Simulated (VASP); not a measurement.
# Si3P2Au3 in VASP: notebook

Si3P2Au3 is run at these levels: PBE; tasks: single point.

Program: VASP 6.6.1. These are calculated values, not measurements. Logs are shortened: lines on timing, memory, paths and dates and some standing lists are left out, and cuts for length are marked.

**1. The cell of the first run**

The cell holds a disordered packing, 16 atoms: a = 6.597 Å, b = 6.450 Å, c = 6.270 Å, α = 89.24°, β = 90.72°, γ = 88.74°.

**2. Single point, PBE**

Contents of INCAR:

```
PREC     = Accurate       # precision mode
ENCUT    = 400            # plane-wave cutoff, eV
EDIFF    = 1E-6           # SCF threshold, eV
ISMEAR   = -1             # smearing method
SIGMA    = 0.0672         # smearing width, eV
LREAL    = F              # projectors in reciprocal space
LASPH    = T              # aspherical terms in the spheres
NELM     = 120            # most SCF steps
ALGO     = Normal         # electronic algorithm
ISIF     = 2              # what is computed and relaxed
LWAVE    = F              # write WAVECAR
LCHARG   = F              # write CHGCAR
GGA      = PE             # functional
ISYM     = 0            
NBANDS   = 69             # bands
GGA_COMPAT= F
```

Contents of KPOINTS:

```
Automatic mesh
0
Gamma
  1 1 1
  0.25 0.25 0.25
```

Contents of POSCAR:

```
Si3P2Au3
1.0
    6.5961230000      0.0721060000     -0.0405740000
    0.0721060000      6.4495460000      0.0426070000
   -0.0405740000      0.0426070000      6.2700080000
Si Au P
6 6 4
Direct
    0.0332421053     -0.0242979392      0.2172817048
    0.3213114669      0.1686852603      0.3452993551
   -0.0086382889      0.7075577774      0.8713694777
    0.7437124858      0.9550804462      0.8207241965
    0.8808305087      0.5498055707      0.5173918839
    0.9465793645      0.2267373447      0.6910839529
    0.3023992270      0.8463148921      0.5354137678
    0.4901009827     -0.0351606111      0.0883835308
    0.7276702665      0.0485197149      0.4241667975
    0.6123605033      0.5985944624      0.2647126767
    0.7644226682      0.2879292255      0.0041250162
    0.1264442045      0.5421927237      0.2404464463
    0.4008720565      0.4712903543      0.9727720786
    0.5781234449      0.6176010908      0.7058977678
    0.2963516638      0.3256877284      0.6774304906
    0.2034398877      1.0274788342      0.8376031704
```

Potentials or basis: VASP PAW PBE potentials, release 64 (Si, Au, P).

Launch:

```
> cat potpaw_PBE.64/Si/POTCAR potpaw_PBE.64/Au/POTCAR potpaw_PBE.64/P/POTCAR > POTCAR
> mpirun -np 1 vasp_std > vasp.out
```

OUTCAR:

```text
PREC = Accurate
   ENCUT = 400
   EDIFF = 1E-6
   ISMEAR = -1
   LREAL = F
   LASPH = T
   NELM = 120
   ISIF = 2
   GGA = PE
   ISYM = 0

 ion  position               nearest neighbor table
   1  0.033  0.976  0.217-   2 2.43   9 2.45  16 2.66   7 2.76   3 2.81  12 2.85  11 2.95   4 3.12
                             8 3.13
   2  0.321  0.169  0.345-  15 2.33   8 2.37   7 2.39   1 2.43  12 2.77   9 2.81
   3  0.991  0.708  0.871-   4 2.28  16 2.53   5 2.56  12 2.67   1 2.81  14 2.98   7 3.10  11 3.23

   4  0.744  0.955  0.821-   3 2.28   6 2.37   8 2.38  11 2.45   9 2.55  14 2.56   1 3.12
   5  0.881  0.550  0.517-   6 2.37  14 2.37  10 2.37  12 2.39   3 2.56
   6  0.947  0.227  0.691-  16 2.28  11 2.35   5 2.37   4 2.37  15 2.41   9 2.50
   7  0.302  0.846  0.535-  16 2.33   2 2.39  14 2.53   1 2.76  12 2.96   3 3.10  10 3.10   8 3.17
                             9 3.20  15 3.23
   8  0.490  0.965  0.088-   2 2.37   4 2.38  16 2.47   9 2.68  10 2.70  11 2.84   1 3.13   7 3.17

   9  0.728  0.049  0.424-   1 2.45   6 2.50   4 2.55   8 2.68   2 2.81  11 3.05  10 3.19   7 3.20

  10  0.612  0.599  0.265-   5 2.37  13 2.45   8 2.70  11 2.78  14 2.78   7 3.10   9 3.19  12 3.24
                            12 3.41
  11  0.764  0.288  0.004-   6 2.35   4 2.45  13 2.65  10 2.78   8 2.84   1 2.95  14 3.04   9 3.05
                             3 3.23  12 3.28
  12  0.126  0.542  0.240-   5 2.39  13 2.52   3 2.67   2 2.77   1 2.85   7 2.96  15 3.24  10 3.24
                            11 3.28  10 3.41
  13  0.401  0.471  0.973-  15 2.20  14 2.26  10 2.45  12 2.52  11 2.65
  14  0.578  0.618  0.706-  13 2.26   5 2.37   7 2.53   4 2.56  15 2.68  10 2.78   3 2.98  11 3.04

  15  0.296  0.326  0.677-  13 2.20  16 2.26   2 2.33   6 2.41  14 2.68   7 3.23  12 3.24
  16  0.203  0.027  0.838-  15 2.26   6 2.28   7 2.33   8 2.47   3 2.53   1 2.66

IMPORTANT INFORMATION: All symmetrisations will be switched off!
NOSYMM: (Re-)initialisation of all symmetry stuff for point group C_1.

----------------------------------------------------------------------------------------

                                     Primitive cell

  volume of cell :     266.6832

  direct lattice vectors                    reciprocal lattice vectors
     6.596123000  0.072106000 -0.040574000     0.151628917 -0.001701772  0.000992774
     0.072106000  6.449546000  0.042607000    -0.001701772  0.155075733 -0.001064809
    -0.040574000  0.042607000  6.270008000     0.000992774 -0.001064809  0.159503090

  length of vectors
     6.596641885  6.450089785  6.270284039     0.151641716  0.155088726  0.159509733

  position of ions in fractional coordinates (direct lattice)
     0.033242105  0.975702061  0.217281705
     0.321311467  0.168685260  0.345299355
     0.991361711  0.707557777  0.871369478
     0.743712486  0.955080446  0.820724197
     0.880830509  0.549805571  0.517391884
     0.946579365  0.226737345  0.691083953
[... 8 lines left out ...]
     0.296351664  0.325687728  0.677430491
     0.203439888  0.027478834  0.837603170

  ion indices of the primitive-cell ions
   primitive index   ion index
                 1           1
                 2           2
                 3           3
                 4           4
                 5           5
                 6           6
[... 8 lines left out ...]
                15          15
                16          16

----------------------------------------------------------------------------------------

 KPOINTS: Automatic mesh

Automatic generation of k-mesh.
 Grid dimensions read from file:
 generate k-points for:    1    1    1

 Generating k-lattice:

  Cartesian coordinates                     Fractional coordinates (reciprocal lattice)
     0.151628917 -0.001701772  0.000992774     1.000000000  0.000000000 -0.000000000
    -0.001701772  0.155075733 -0.001064809     0.000000000  1.000000000  0.000000000
     0.000992774 -0.001064809  0.159503090     0.000000000 -0.000000000  1.000000000

  Length of vectors
     0.151641716  0.155088726  0.159509733

  Shift w.r.t. Gamma in fractional coordinates (k-lattice)
     0.250000000  0.250000000  0.250000000

 Subroutine IBZKPT returns following result:
 ===========================================

 Found      1 irreducible k-points:

 Following reciprocal coordinates:
            Coordinates               Weight
  0.250000  0.250000  0.250000      2.000000
   k-points           NKPTS =      1   k-points in BZ     NKDIM =      1   number of bands    NBANDS=     69
   number of dos      NEDOS =    301   number of ions     NIONS =     16
   total plane-waves  NPLWV =  84672
   dimension x,y,z NGX =    48 NGY =   42 NGZ =   42
   dimension x,y,z NGXF=    96 NGYF=   84 NGZF=   84
   ions per type =               6   6   4
   NGX,Y,Z   is equivalent  to a cutoff of  12.10, 10.83, 11.14 a.u.
   NGXF,Y,Z  is equivalent  to a cutoff of  24.19, 21.65, 22.27 a.u.
 SYSTEM =  unknown system
   PREC   = accura    normal or accurate (medium, high low for compatibility)
   ISTART =      0    job   : 0-new  1-cont  2-samecut
   ICHARG =      2    charge: 1-file 2-atom 10-const
   ISPIN  =      1    spin polarized calculation?
   LNONCOLLINEAR =      F non collinear calculations
   LSORBIT =      F    spin-orbit coupling
   LASPH  =      T    aspherical Exc in radial PAW
   ENCUT  =  400.0 eV  29.40 Ry    5.42 a.u.  10.76 10.52 10.23*2*pi/ulx,y,z
   NELM   =    120;   NELMIN=  2; NELMDL= -5     # of ELM steps
   EDIFF  = 0.1E-05   stopping-criterion for ELM
   LREAL  =      F    real-space projection
   EDIFFG = 0.1E-04   stopping-criterion for IOM
   NSW    =      0    number of steps for IOM
   IBRION =     -1    ionic relax: 0-MD 1-quasi-New 2-CG
   NFREE  =      0    steps in history (QN), initial steepest desc. (CG)
   ISIF   =      2    stress and relaxation
   ISYM   =      0    0-nonsym 1-usesym 2-fastsym
   POTIM  = 0.5000    time-step for ionic-motion
   TEBEG  =    0.0;   TEEND  =   0.0 temperature during run
   PSTRESS=    0.0 pullay stress
   NELECT =     110.0000    total number of electrons
   NUPDOWN=      -1.0000    fix difference up-down
   EMIN   =  10.00;   EMAX   =-10.00  energy-range for DOS
   EFERMI =   0.00;   METHOD = LEGACY
   ISMEAR =    -1;   SIGMA  =   0.07  broadening in eV -4-tet -1-fermi 0-gaus
   EFERMI_NEDOS =   21; number of points for ismear=-14 and -15
   IALGO  =     38    algorithm
   IMIX   =      4    mixing-type and parameters
     AMIX     =   0.40;   BMIX     =  1.00
     AMIX_MAG =   1.60;   BMIX_MAG =  1.00
  volume/ion in A,a.u.               =      16.67       112.48
  Fermi-wavevector in a.u.,A,eV,Ry     =   1.218635  2.302887 20.205638  1.485072
  Thomas-Fermi vector in A             =   2.353915
   LORBIT       =      0    0 simple, 1 ext, 2 COOP (PROOUT), +10 PAW based schemes
   GGA     = PE    functional components
   LHFCALC =     F    Hartree Fock is set to
   AEXX    =    0.0000 exact exchange contribution
   IVDW    =     0    specifies the selected vdW correction
   LEPSILON=     F    determine dielectric tensor
   LRPA    =     F    only Hartree local field effects (RPA)
 non-spin polarized calculation
  energy-cutoff  :      400.00
  volume of cell :      266.68
 maximum number of plane-waves:      4843
 NGX is ok and might be reduce to    42
   NGX = 21   NGY = 21   NGZ = 21

 number of electron     109.9999987 magnetization

 Free energy of the ion-electron system (eV)
  ---------------------------------------------------
  ext. energy  EPLUGINS =         0.00000000
  ---------------------------------------------------
  free energy    TOTEN  =       -70.08115249 eV

  energy without entropy =      -70.07266205  energy(sigma->0) =      -70.07690727

 E-fermi :   8.7726     XC(G=0): -11.3373

 val. band max:        8.4126367672   @ k =   0.2500   0.2500   0.2500
 cond. band min:       9.1299970464   @ k =   0.2500   0.2500   0.2500
 fundamental gap:      0.7173602792
 Fermi energy:         8.7726063243

 k-point     1 :       0.2500    0.2500    0.2500
  band No.  band energies     occupation
      1      -5.4818      2.00000
      2      -4.3431      2.00000
      3      -2.4938      2.00000
      4      -2.1334      2.00000
      5      -1.7868      2.00000
      6      -1.2172      2.00000
[... 59 lines left out ...]
     66      12.3522      0.00000
     67      12.6715      0.00000
 [bands above 67 left out]

------------------------ aborting loop because EDIFF is reached ----------------------------------------

  FORCE on cell =-STRESS in cart. coord.  units (eV):
  Direction    XX          YY          ZZ          XY          YZ          ZX
  --------------------------------------------------------------------------------------
  -------------------------------------------------------------------------------------
  Total       12.7178717     13.6193222     22.2129099      0.4726837     -2.4142560    -11.8117182
  in kB       76.4063253     81.8220519    133.4505379      2.8397850    -14.5043471    -70.9623439
  external PRESSURE =      97.2263050 kB  Pullay stress =       0.0000000 kB

 VOLUME and BASIS-vectors are now :
 -----------------------------------------------------------------------------
  energy-cutoff  :      400.00
  volume of cell :      266.68
      direct lattice vectors                 reciprocal lattice vectors
     6.596123000  0.072106000 -0.040574000     0.151628917 -0.001701772  0.000992774
     0.072106000  6.449546000  0.042607000    -0.001701772  0.155075733 -0.001064809
    -0.040574000  0.042607000  6.270008000     0.000992774 -0.001064809  0.159503090

 POSITION                                       TOTAL-FORCE (eV/Angst)
 -----------------------------------------------------------------------------------
      0.28081      6.30449      1.40258         0.504496      0.084753     -0.119972
      2.11756      1.12582      2.15918        -0.962272      1.886031      0.017909
      6.55481      4.67204      5.45342         1.142634     -0.311119      0.573494
      4.94119      6.24843      5.15647        -0.869859     -0.778362     -0.244951
      5.82872      3.63155      3.23174         0.451664      0.009374      0.440017
      6.23206      1.56005      4.30436         0.579377      0.296944     -0.775715
[... 8 lines left out ...]
      1.95077      2.15077      4.24935         0.807891     -0.088339     -0.291540
      1.30991      0.22758      5.24469        -0.944178     -0.384515      0.057154
 -----------------------------------------------------------------------------------
    total drift:                               -0.000194     -0.000425      0.000096

  FREE ENERGIE OF THE ION-ELECTRON SYSTEM (eV)
  ---------------------------------------------------
  free  energy   TOTEN  =       -70.0811524854 eV

  energy  without entropy=      -70.0726620526  energy(sigma->0) =      -70.07690727
```

Run time: 39 s. Hardware: 1 thread of Intel Xeon Platinum 8488C (Sapphire Rapids), shared host; peak memory 0.26 GiB.

What came out:

| Item | Value |
| --- | --- |
| Free energy | -70.0812 eV |
| Pressure | 9.7 GPa |
| Largest force | 2.117 eV/Å |

Forces in eV/Å, atoms in the order of the input:
```
Si   0.504  0.085 -0.120
Si  -0.962  1.886  0.018
Si   1.143 -0.311  0.573
Si  -0.870 -0.778 -0.245
Si   0.452  0.009  0.440
Si   0.579  0.297 -0.776
Au   0.767 -1.417 -0.654
Au  -0.497 -0.355 -0.275
Au   0.399  0.210  0.600
Au  -0.414 -0.214  0.108
Au  -0.159  0.780  0.885
Au  -0.060 -0.020 -0.795
P    0.517  0.582  0.118
P   -1.262 -0.281  0.357
P    0.808 -0.088 -0.292
P   -0.944 -0.385  0.057
```

Caveat: the k points lie up to 1.00 Å⁻¹ apart; the atoms stand as in a frame of molecular dynamics; spin-orbit coupling is left out, which moves the levels of the heavy elements.

(Part 1 of 2 ends here.)
